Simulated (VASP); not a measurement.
The input files of a VASP run:

POSCAR:
```
CoAl
1
    2.8600000000     0.0000000000     0.0000000000
    0.0000000000     2.8600000000     0.0000000000
    0.0000000000     0.0000000000     2.8600000000
Al Co
1 1
Direct
  0.5000000000   0.5000000000   0.5000000000
  0.0000000000   0.0000000000   0.0000000000
```

File KPOINTS:
```
Automatic mesh
0
Gamma
10 10 10
0 0 0
```

**INCAR**
```
SYSTEM = CoAl
PREC = Accurate
ENCUT = 400
EDIFF = 1E-6
NELM = 100
ALGO = Normal
LREAL = .FALSE.
LASPH = .TRUE.
ISMEAR = 1
SIGMA = 0.1
GGA = PE
LMAXMIX = 4
LWAVE = .FALSE.
LCHARG = .FALSE.
ISIF = 2
NBANDS = 5
```

POTCAR, in this order: Al Co (PBE.64 set). Program: vasp_std.

What VASP printed:

**standard output**
```
 POSCAR found type information on POSCAR AlCo
 POSCAR found :  2 types and       2 ions
 Reading from existing POTCAR
 Reading from existing POTCAR
 LDA part: xc-table for (Slater+PW92), standard interpolation

 -----------------------------------------------------------------------------
|                                                                             |
|     EEEEEEE  RRRRRR   RRRRRR   OOOOOOO  RRRRRR      ###     ###     ###     |
|     E        R     R  R     R  O     O  R     R     ###     ###     ###     |
|     E        R     R  R     R  O     O  R     R     ###     ###     ###     |
|     EEEEE    RRRRRR   RRRRRR   O     O  RRRRRR       #       #       #      |
|     E        R   R    R   R    O     O  R   R                               |
|     E        R    R   R    R   O     O  R    R      ###     ###     ###     |
|     EEEEEEE  R     R  R     R  OOOOOOO  R     R     ###     ###     ###     |
|                                                                             |
|     The number of bands is not sufficient to hold all electrons. I am       |
|     sorry, but this calculation does not make sense. If you want to         |
|     calculate only selected states, you need to set either EFERMI or        |
|     EREF. EREF specifies around which energy states are supposed to be      |
|     calculated.                                                             |
|     I found NBANDS = 5, NELECT = 12.                                        |
|                                                                             |
|       ---->  I REFUSE TO CONTINUE WITH THIS SICK JOB ... BYE!!! <----       |
|                                                                             |
 -----------------------------------------------------------------------------
```

Task: From input and log, find the fault in this run and mend it.

Result: The cause: NBANDS is too small to hold all electrons. VASP stops with an error: The number of bands is not sufficient to hold all electrons. I am sorry, but this calculation does not make sense. If you want to calculate only selected states, you need to set either EFERMI or EREF. EREF specifies around which energy states are supposed to be calculated. I found NBANDS = 5, NELECT = 12. ----> I REFUSE TO CONTINUE WITH THIS SICK JOB ... BYE!!! <---- To mend it, remove NBANDS.

The mended run (PBE GGA, plane waves, VASP's PBE PAW potentials (set 64)) converges, and its OSZICAR ends with
```
   1 F= -.11989494E+02 E0= -.11990035E+02  d E =0.162528E-02
```

The compound is CoAl in the CsCl type structure. The cell was not relaxed at this level. The run is not spin-polarised, so no magnetic state was tried.
